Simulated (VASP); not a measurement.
# YSe in VASP: further runs

YSe is run at these levels: PBEsol; tasks: relaxation of shape and atoms at fixed volume, relaxation of cell and atoms.

Program: VASP 6.6.1. These are calculated values, not measurements. Logs are shortened: lines on timing, memory, paths and dates and some standing lists are left out, and cuts for length are marked.

### Step 1. The cell of the first run

The typed cell holds 4 atoms: a = 4.910 Å, b = 4.910 Å, c = 3.479 Å, α = 90.00°, β = 90.00°, γ = 90.00°.

### Step 2. Relaxation of shape and atoms at fixed volume, PBEsol (20.97 Å³/atom)

INCAR reads:

```
ALGO     = Normal         # electronic algorithm
EDIFF    = 1E-6           # SCF threshold, eV
EDIFFG   = -0.01          # ionic threshold
ENCUT    = 600            # plane-wave cutoff, eV
GGA      = PS             # functional
IBRION   = 2              # ionic algorithm
ISIF     = 4              # what is computed and relaxed
ISMEAR   = 0              # smearing method
LASPH    = True           # aspherical terms in the spheres
LCHARG   = False          # write CHGCAR
LREAL    = False          # projectors in reciprocal space
LWAVE    = False          # write WAVECAR
NELM     = 80             # most SCF steps
NSW      = 60             # ionic steps
PREC     = Accurate       # precision mode
SIGMA    = 0.05           # smearing width, eV
```

KPOINTS reads:

```
k-points
0
Gamma
  6 6 10
```

POSCAR reads:

```
YSe
1.0
    4.9099968150      0.0000000000      0.0000000000
    0.0000000000      4.9099968150      0.0000000000
    0.0000000000      0.0000000000      3.4788378962
Y Se
2 2
Direct
    0.5000000000      0.0000000000      0.5000000000
    0.0000000000      0.5000000000      0.5000000000
    0.0000000000      0.0000000000      0.0000000000
    0.5000000000      0.5000000000      0.0000000000
```

Potentials or basis: VASP PAW PBE potentials, release 64 (Y_sv, Se).

Started as:

```
$ cat potpaw_PBE.64/Y_sv/POTCAR potpaw_PBE.64/Se/POTCAR > POTCAR
$ mpirun -np 1 vasp_std > vasp.out
```

OUTCAR:

```text
EDIFF = 1E-6
   EDIFFG = -0.01
   ENCUT = 600
   GGA = PS
   IBRION = 2
   ISIF = 4
   ISMEAR = 0
   LASPH = True
   LREAL = False
   NELM = 80
   NSW = 60
   PREC = Accurate

 ion  position               nearest neighbor table
   1  0.500  0.000  0.500-   3 3.01   4 3.01   3 3.01   4 3.01   4 3.01   4 3.01   3 3.01   3 3.01
                             2 3.47   2 3.47   2 3.47   2 3.47
   2  0.000  0.500  0.500-   3 3.01   4 3.01   3 3.01   4 3.01   3 3.01   3 3.01   4 3.01   4 3.01
                             1 3.47   1 3.47   1 3.47   1 3.47
   3  0.000  0.000  0.000-   1 3.01   2 3.01   1 3.01   2 3.01   2 3.01   2 3.01   1 3.01   1 3.01

   4  0.500  0.500  0.000-   1 3.01   2 3.01   1 3.01   2 3.01   1 3.01   1 3.01   2 3.01   2 3.01

  LATTYP: Found a simple tetragonal cell.
 ALAT       =     4.9099968150
 C/A-ratio  =     0.7085214161

  Lattice vectors:

 A1 = (   4.9099968150,   0.0000000000,   0.0000000000)
 A2 = (   0.0000000000,   4.9099968150,   0.0000000000)
 A3 = (   0.0000000000,   0.0000000000,   3.4788378962)

Analysis of symmetry for initial positions (statically):
=====================================================================
 Subroutine PRICEL returns following result:

  LATTYP: Found a simple tetragonal cell.
 ALAT       =     3.4718920435
 C/A-ratio  =     1.0020005958

  Lattice vectors:

 A1 = (   2.4549984075,  -2.4549984075,   0.0000000000)
 A2 = (   2.4549984075,   2.4549984075,   0.0000000000)
 A3 = (   0.0000000000,   0.0000000000,   3.4788378962)

   2 primitive cells build up your supercell.

 Routine SETGRP: Setting up the symmetry group for a
 simple tetragonal supercell.

 Subroutine GETGRP returns: Found 16 space group operations
 (whereof 16 operations were pure point group operations)
 out of a pool of 16 trial point group operations.

The static configuration has the point symmetry D_4h.

Analysis of symmetry for dynamics (positions and initial velocities):
=====================================================================
 Subroutine PRICEL returns following result:

  LATTYP: Found a simple tetragonal cell.
 ALAT       =     3.4718920435
 C/A-ratio  =     1.0020005958

  Lattice vectors:

 A1 = (   2.4549984075,  -2.4549984075,   0.0000000000)
 A2 = (   2.4549984075,   2.4549984075,   0.0000000000)
 A3 = (   0.0000000000,   0.0000000000,   3.4788378962)

   2 primitive cells build up your supercell.

 Routine SETGRP: Setting up the symmetry group for a
 simple tetragonal supercell.

 Subroutine GETGRP returns: Found 16 space group operations
 (whereof 16 operations were pure point group operations)
 out of a pool of 16 trial point group operations.

The dynamic configuration has the point symmetry D_4h.

 Subroutine INISYM returns: Found 16 space group operations
 (whereof 16 operations are pure point group operations),
 and found     2 'primitive' translations

----------------------------------------------------------------------------------------

                                     Primitive cell

  volume of cell :      41.9340

  direct lattice vectors                    reciprocal lattice vectors
     2.454998408 -2.454998407  0.000000000     0.203666120 -0.203666120  0.000000000
     2.454998408  2.454998408  0.000000000     0.203666120  0.203666120  0.000000000
     0.000000000  0.000000000  3.478837896     0.000000000  0.000000000  0.287452313

  length of vectors
     3.471892043  3.471892043  3.478837896     0.288027389  0.288027389  0.287452313

  position of ions in fractional coordinates (direct lattice)
     0.500000000  0.500000000  0.500000000
     0.000000000  0.000000000  0.000000000

  ion indices of the primitive-cell ions
   primitive index   ion index
                 1           1
                 2           3

----------------------------------------------------------------------------------------

 KPOINTS: k-points

Automatic generation of k-mesh.
 Grid dimensions read from file:
 generate k-points for:    6    6   10

 Generating k-lattice:

[... 55 lines left out ...]
      2     -36.4817      2.00000
      3     -16.8221      2.00000
      4     -16.8098      2.00000
      5     -16.4729      2.00000
      6     -16.4587      2.00000
[... 13 lines left out ...]
     20       7.9655      0.00000
     21       8.0906      0.00000

 k-point     3 :       0.3333    0.0000    0.0000
  band No.  band energies     occupation
      1     -36.5308      2.00000
      2     -36.4947      2.00000
      3     -16.7750      2.00000
      4     -16.7373      2.00000
      5     -16.5756      2.00000
      6     -16.5346      2.00000
[... 13 lines left out ...]
     20       8.2766      0.00000
     21       8.3923      0.00000

 k-point     4 :       0.5000    0.0000    0.0000
  band No.  band energies     occupation
      1     -36.5127      2.00000
      2     -36.5127      2.00000
      3     -16.6891      2.00000
      4     -16.6891      2.00000
      5     -16.6368      2.00000
      6     -16.6368      2.00000
[... 13 lines left out ...]
     20       8.5120      0.00000
     21       8.5595      0.00000

 k-point     5 :       0.1667    0.1667    0.0000
  band No.  band energies     occupation
      1     -36.5399      2.00000
      2     -36.4857      2.00000
      3     -16.8715      2.00000
      4     -16.7256      2.00000
      5     -16.5745      2.00000
      6     -16.4290      2.00000
[... 13 lines left out ...]
     20       8.2908      0.00000
     21       8.3343      0.00000
[... 382 lines left out ...]
     20       8.4182      0.00000
     21       8.4182      0.00000

 k-point    22 :       0.1667    0.0000    0.2000
  band No.  band energies     occupation
      1     -36.5318      2.00000
      2     -36.4703      2.00000
      3     -16.7923      2.00000
      4     -16.7820      2.00000
      5     -16.6275      2.00000
      6     -16.4997      2.00000
[... 13 lines left out ...]
     20       8.2024      0.00000
     21       8.3504      0.00000

 k-point    23 :       0.3333    0.0000    0.2000
  band No.  band energies     occupation
      1     -36.5186      2.00000
      2     -36.4831      2.00000
      3     -16.7438      2.00000
      4     -16.7114      2.00000
      5     -16.6078      2.00000
      6     -16.5351      2.00000
[... 13 lines left out ...]
     20       8.1044      0.00000
     21       8.2280      0.00000

 k-point    24 :       0.5000    0.0000    0.2000
  band No.  band energies     occupation
      1     -36.5008      2.00000
      2     -36.5008      2.00000
      3     -16.6626      2.00000
      4     -16.6626      2.00000
      5     -16.6136      2.00000
      6     -16.6136      2.00000
[... 13 lines left out ...]
     20       7.5828      0.00000
     21       9.1370      0.00000

 [... further k-points ...]

------------------------ aborting loop because EDIFF is reached ----------------------------------------

  FORCE on cell =-STRESS in cart. coord.  units (eV):
  Direction    XX          YY          ZZ          XY          YZ          ZX
  --------------------------------------------------------------------------------------
  -------------------------------------------------------------------------------------
  Total        1.0076358      1.0076358      0.9947455      0.0000000     -0.0000000      0.0000000
  in kB       19.2494158     19.2494158     19.0031652      0.0000000     -0.0000000      0.0000000
  external PRESSURE =      19.1673323 kB  Pullay stress =       0.0000000 kB

 VOLUME and BASIS-vectors are now :
 -----------------------------------------------------------------------------
  energy-cutoff  :      600.00
  volume of cell :       83.87
      direct lattice vectors                 reciprocal lattice vectors
     4.909996815  0.000000000  0.000000000     0.203666120  0.000000000  0.000000000
     0.000000000  4.909996815  0.000000000     0.000000000  0.203666120  0.000000000
     0.000000000  0.000000000  3.478837896     0.000000000  0.000000000  0.287452313

 POSITION                                       TOTAL-FORCE (eV/Angst)
 -----------------------------------------------------------------------------------
      2.45500      0.00000      1.73942        -0.000000     -0.000000      0.000000
      0.00000      2.45500      1.73942        -0.000000     -0.000000     -0.000000
      0.00000      0.00000      0.00000        -0.000000     -0.000000      0.000000
      2.45500      2.45500      0.00000         0.000000      0.000000      0.000000
 -----------------------------------------------------------------------------------
    total drift:                                0.000000      0.000000     -0.000000

  FREE ENERGIE OF THE ION-ELECTRON SYSTEM (eV)
  ---------------------------------------------------
  free  energy   TOTEN  =       -27.7945922218 eV

  energy  without entropy=      -27.7884773181  energy(sigma->0) =      -27.79153477

 reached required accuracy - stopping structural energy minimisation
```

It took 71 s on 1 thread of Intel Xeon Platinum 8488C (Sapphire Rapids), shared host; peak memory 0.3 GiB.

What came out:

```yaml
Free_energy: -27.7946 eV
Pressure_after_relaxing: 1.9 GPa
Band_gap_on_the_k_mesh: zero (bands 17 and 18 overlap by 2.32 eV)
```

Final structure:
```
Y Se
1.0
     4.91000    0.00000    0.00000
     0.00000    4.91000    0.00000
     0.00000    0.00000    3.47884
Y Se
2 2
Direct
  0.50000 0.00000 0.50000
  0.00000 0.50000 0.50000
  0.00000 0.00000 0.00000
  0.50000 0.50000 0.00000
```

Levels at points of the mesh, in eV from the Fermi level:
```
           k point  band 15  band 16  band 17  band 18  band 19  band 20
(0.00, 0.00, 0.00)    -2.00    -1.45    -1.44    -1.26    -1.20     1.55
(0.50, 0.00, 0.00)    -2.28    -2.28    -0.03    -0.03     2.20     2.21
(0.50, 0.50, 0.00)    -2.75    -2.75    -0.31    -0.31     4.14     4.14
(0.00, 0.00, 0.50)    -2.76    -2.76    -0.31     3.54     3.57     3.57
(0.50, 0.00, 0.50)    -3.39    -3.39     0.96     0.96     1.00     1.00
(0.50, 0.50, 0.50)    -1.26    -1.26    -1.19    -1.19     1.58     1.59
```

Caveat: the PAW data sets were made with another functional, which shifts forces and pressure a little.

### Step 3. Relaxation of cell and atoms, PBEsol

This run uses another cell than the first one, of 21.40 Å³/atom.

INCAR reads:

```
ALGO = Normal
EDIFF = 1E-6
EDIFFG = -0.01
ENCUT = 600
GGA = PS
IBRION = 2
ISIF = 3
ISMEAR = 0
LASPH = True
LCHARG = False
LREAL = False
LWAVE = False
NELM = 100
NSW = 50
PREC = Accurate
SIGMA = 0.05
```

KPOINTS is that of step 2.

POSCAR reads:

```
YSe
1.0
    4.9452964353      0.0000000000      0.0000000000
    0.0000000000      4.9452964353      0.0000000000
    0.0000000000      0.0000000000      3.5004275483
Y Se
2 2
Direct
    0.5000000000      0.0000000000      0.4999673067
    0.0000000000      0.5000000000      0.5000326933
    0.0000000000      0.0000000000      0.0000000000
    0.5000000000      0.5000000000      0.0000000000
```

Potentials or basis: VASP PAW PBE potentials, release 64 (Y_sv, Se).

Started as:

```
$ cat potpaw_PBE.64/Y_sv/POTCAR potpaw_PBE.64/Se/POTCAR > POTCAR
$ mpirun -np 1 vasp_std > vasp.out
```

Wall time 1.7 min (1 thread of Intel Xeon Platinum 8488C (Sapphire Rapids), shared host); peak memory 0.3 GiB.

The run converged. Its results:

```
Free energy                           : -27.8052 eV
Relaxed volume                        : 21.42 Å³/atom
Relaxed cell                          : a = 4.945 Å, b = 4.945 Å, c = 3.504 Å, α = 90.00°, β = 90.00°, γ = 90.00°
Space group after relaxing (to 0.1 Å) : Pm-3m (No. 221)
Energy gained by relaxing             : 0.0 meV/atom
Ionic steps                           : 2
Pressure after relaxing               : 0.0 GPa
Band gap on the k mesh                : zero (bands 17 and 18 overlap by 2.28 eV)
```

Final structure:
```
Y Se
1.0
     4.94545    0.00000    0.00000
     0.00000    4.94545    0.00000
     0.00000    0.00000    3.50352
Y Se
2 2
Direct
  0.50000 0.00000 0.49997
  0.00000 0.50000 0.50003
  0.00000 0.00000 0.00000
  0.50000 0.50000 0.00000
```

Levels at points of the mesh, in eV from the Fermi level:
| k point | band 15 | band 16 | band 17 | band 18 | band 19 | band 20 |
| --- | --- | --- | --- | --- | --- | --- |
| (0.00, 0.00, 0.00) | -2.03 | -1.40 | -1.39 | -1.25 | -1.23 | 1.51 |
| (0.50, 0.00, 0.00) | -2.27 | -2.27 | -0.02 | -0.02 | 2.12 | 2.12 |
| (0.50, 0.50, 0.00) | -2.73 | -2.73 | -0.29 | -0.29 | 4.04 | 4.04 |
| (0.00, 0.00, 0.50) | -2.74 | -2.74 | -0.29 | 3.44 | 3.47 | 3.47 |
| (0.50, 0.00, 0.50) | -3.39 | -3.39 | 0.93 | 0.93 | 0.98 | 0.98 |
| (0.50, 0.50, 0.50) | -1.24 | -1.24 | -1.22 | -1.22 | 1.52 | 1.52 |

Caveat: the PAW data sets were made with another functional, which shifts forces and pressure a little.

### Step 4. Relaxation of shape and atoms at fixed volume, PBEsol (21.82 Å³/atom)

This run uses another cell than the first one, of 21.82 Å³/atom.

INCAR reads:

```
  PREC = Accurate
  ENCUT = 600
  EDIFF = 1E-7
  ISMEAR = 0
  SIGMA = 0.05
  LREAL = F
  LASPH = T
  NELM = 80
  ALGO = Normal
  ISIF = 4
  LWAVE = F
  LCHARG = F
  GGA = PS
  IBRION = 2
  NSW = 60
  EDIFFG = -0.01
```

KPOINTS reads:

```
Automatic mesh
0
Gamma
  6 6 10
```

POSCAR reads:

```
YSe
1.0
    4.9759106777      0.0000000000      0.0000000000
    0.0000000000      4.9759106777      0.0000000000
    0.0000000000      0.0000000000      3.5255392796
Y Se
2 2
Direct
    0.5000000000      0.0000000000      0.5000000000
    0.0000000000      0.5000000000      0.5000000000
    0.0000000000      0.0000000000      0.0000000000
    0.5000000000      0.5000000000      0.0000000000
```

Started as:

```
$ cat potpaw_PBE.64/Y_sv/POTCAR potpaw_PBE.64/Se/POTCAR > POTCAR
$ mpirun -np 1 vasp_std > vasp.out
```

Run time: 80 s. Hardware: 1 thread of Intel Xeon Platinum 8488C (Sapphire Rapids), shared host; peak memory 0.3 GiB.

Results (log left out):

```
Free energy             : -27.7971 eV
Pressure after relaxing : -1.6 GPa
Band gap on the k mesh  : zero (bands 17 and 18 overlap by 2.27 eV)
```

Final structure:
```
Y Se
1.0
     4.97591    0.00000    0.00000
     0.00000    4.97591    0.00000
     0.00000    0.00000    3.52554
Y Se
2 2
Direct
  0.50000 0.00000 0.50000
  0.00000 0.50000 0.50000
  0.00000 0.00000 0.00000
  0.50000 0.50000 0.00000
```

Levels at points of the mesh, in eV from the Fermi level:
| k point | band 13 | band 14 | band 15 | band 16 | band 17 | band 18 | band 19 | band 20 | band 21 |
| --- | --- | --- | --- | --- | --- | --- | --- | --- | --- |
| (0.00, 0.00, 0.00) | -2.06 | -2.04 | -2.04 | -1.36 | -1.34 | -1.26 | -1.24 | 1.44 | 1.47 |
| (0.50, 0.00, 0.00) | -4.11 | -4.11 | -2.27 | -2.27 | -0.02 | -0.02 | 2.04 | 2.04 | 2.16 |
| (0.50, 0.50, 0.00) | -2.74 | -2.74 | -2.71 | -2.71 | -0.27 | -0.27 | 3.96 | 3.96 | 4.27 |
| (0.00, 0.00, 0.50) | -5.79 | -5.78 | -2.72 | -2.72 | -0.27 | 3.36 | 3.39 | 3.39 | 3.98 |
| (0.50, 0.00, 0.50) | -4.61 | -4.61 | -3.38 | -3.38 | 0.91 | 0.91 | 0.96 | 0.96 | 1.83 |
| (0.50, 0.50, 0.50) | -4.86 | -4.86 | -1.24 | -1.24 | -1.23 | -1.23 | 1.47 | 1.47 | 1.55 |

Caveat: the PAW data sets were made with another functional, which shifts forces and pressure a little.

### Step 5. Relaxation of shape and atoms at fixed volume, PBEsol (22.25 Å³/atom)

This run uses another cell than the first one, of 22.25 Å³/atom.

INCAR is that of step 4.

KPOINTS reads:

```
regular mesh
0
Gamma
  6 6 10
```

POSCAR reads:

```
YSe
1.0
    5.0082226914      0.0000000000      0.0000000000
    0.0000000000      5.0082226914      0.0000000000
    0.0000000000      0.0000000000      3.5484330333
Y Se
2 2
Direct
    0.5000000000      0.0000000000      0.5000000000
    0.0000000000      0.5000000000      0.5000000000
    0.0000000000      0.0000000000      0.0000000000
    0.5000000000      0.5000000000      0.0000000000
```

Started as:

```
$ cat potpaw_PBE.64/Y_sv/POTCAR potpaw_PBE.64/Se/POTCAR > POTCAR
$ mpirun -np 1 vasp_std > vasp.out
```

It took 84 s on 1 thread of Intel Xeon Platinum 8488C (Sapphire Rapids), shared host; peak memory 0.3 GiB.

Results (log left out):

| Property | Result |
| --- | --- |
| Free energy | -27.7722 eV |
| Pressure after relaxing | -3.1 GPa |
| Band gap on the k mesh | zero (bands 17 and 18 overlap by 2.27 eV) |

Final structure:
```xyz
4
Lattice="5.0082 0.0000 0.0000 0.0000 5.0082 0.0000 0.0000 0.0000 3.5484" Properties=species:S:1:pos:R:3 pbc="T T T"
Y     2.5041    0.0000    1.7742
Y     0.0000    2.5041    1.7742
Se    0.0000    0.0000    0.0000
Se    2.5041    2.5041    0.0000
```

Levels at points of the mesh, in eV from the Fermi level:
| k point | band 15 | band 16 | band 17 | band 18 | band 19 | band 20 |
| --- | --- | --- | --- | --- | --- | --- |
| (0.00, 0.00, 0.00) | -2.05 | -1.31 | -1.30 | -1.28 | -1.23 | 1.23 |
| (0.50, 0.00, 0.00) | -2.27 | -2.27 | -0.01 | -0.01 | 1.96 | 1.96 |
| (0.50, 0.50, 0.00) | -2.69 | -2.69 | -0.26 | -0.26 | 3.88 | 3.88 |
| (0.00, 0.00, 0.50) | -2.70 | -2.70 | -0.26 | 3.28 | 3.31 | 3.31 |
| (0.50, 0.00, 0.50) | -3.38 | -3.38 | 0.89 | 0.89 | 0.95 | 0.95 |
| (0.50, 0.50, 0.50) | -1.27 | -1.27 | -1.22 | -1.22 | 1.41 | 1.41 |

Caveat: the PAW data sets were made with another functional, which shifts forces and pressure a little.

### Step 6. The runs side by side

```tsv
task	cell	gap on the mesh (eV)	pressure (GPa)
relaxation of shape and atoms at fixed volume	relaxed from a = 4.910, b = 4.910, c = 3.479 Å, 4 atoms	none	1.9
relaxation of cell and atoms	relaxed from a = 4.945, b = 4.945, c = 3.500 Å, 4 atoms	none	0.0
relaxation of shape and atoms at fixed volume	relaxed from a = 4.976, b = 4.976, c = 3.526 Å, 4 atoms	none	-1.6
relaxation of shape and atoms at fixed volume	relaxed from a = 5.008, b = 5.008, c = 3.548 Å, 4 atoms	none	-3.1
```

Alike in all rows: level PBEsol; potentials or basis VASP PAW PBE potentials, release 64 (Y_sv, Se); no spin polarisation; k mesh 6 × 6 × 10; cutoff (eV) 600; smearing gaussian 0.05 eV.

Caveats: the PAW data sets were made with another functional, which shifts forces and pressure a little.

Total energies depend on the potentials used, so only differences within one code and one set of settings carry meaning.
